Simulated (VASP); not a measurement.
OSZICAR of a VASP run on Ta2N (space group P-3m1):

OSZICAR:
```
       N       E                     dE             d eps       ncg     rms          rms(c)
DAV:   1     0.231516768879E+03    0.23152E+03   -0.12985E+04 11432   0.139E+03
DAV:   2    -0.253229793241E+02   -0.25684E+03   -0.25134E+03 12896   0.437E+02
DAV:   3    -0.387215775980E+02   -0.13399E+02   -0.13154E+02 14610   0.938E+01
DAV:   4    -0.390178477756E+02   -0.29627E+00   -0.29253E+00 14268   0.131E+01
DAV:   5    -0.390258168873E+02   -0.79691E-02   -0.79246E-02 15112   0.166E+00    0.280E+01
DAV:   6    -0.361139521634E+02    0.29119E+01   -0.17781E+01 13890   0.293E+01    0.135E+01
DAV:   7    -0.358274191795E+02    0.28653E+00   -0.17660E+00 13552   0.972E+00    0.694E+00
DAV:   8    -0.357874471355E+02    0.39972E-01   -0.27933E-01 13378   0.451E+00    0.715E-01
DAV:   9    -0.357792881126E+02    0.81590E-02   -0.48503E-02 14514   0.147E+00    0.423E-01
DAV:  10    -0.357791970341E+02    0.91079E-04   -0.33840E-03 13912   0.499E-01    0.175E-01
DAV:  11    -0.357790299997E+02    0.16703E-03   -0.26837E-03 13898   0.370E-01    0.654E-02
DAV:  12    -0.357789596050E+02    0.70395E-04   -0.49783E-04 13958   0.139E-01    0.197E-02
DAV:  13    -0.357789617926E+02   -0.21876E-05   -0.17947E-05 14062   0.344E-02    0.765E-03
DAV:  14    -0.357789615072E+02    0.28546E-06   -0.60156E-07  9490   0.720E-03
   1 F= -.35778962E+02 E0= -.35742373E+02  d E =-.731765E-01  mag=     0.0000     0.0000     0.0000
```

Task: Which electronic solver shows in the log?

Result: It is blocked Davidson (ALGO = Normal, or the opening steps of other solvers). The INCAR had ALGO = Normal.

Task: How was spin treated?

Result: With non-collinear spinors: mag has three components.

Task: Can the final energy be trusted as converged?

Result: The calculation finished and met its thresholds. It stopped with EDIFF = 1E-6, NELM = 100 (PBE GGA with spin-orbit coupling, plane waves, VASP's PBE PAW potentials (set 64)).

The structure comes from a computed database's Ta2N entry; how it stands against other phases isn't given here. The cell was not relaxed at this level. The run is one of a series of settings (GGA_COMPAT = .FALSE., LNONCOLLINEAR = .TRUE., LSORBIT = .TRUE., MAGMOM = 0.0 0.0 0.0 0.0 0.0 0.0 0.0 0.0 0.0, program vasp_ncl against the base run), some of them coarse on purpose. VASP warned that the highest band is occupied, so more bands are needed.
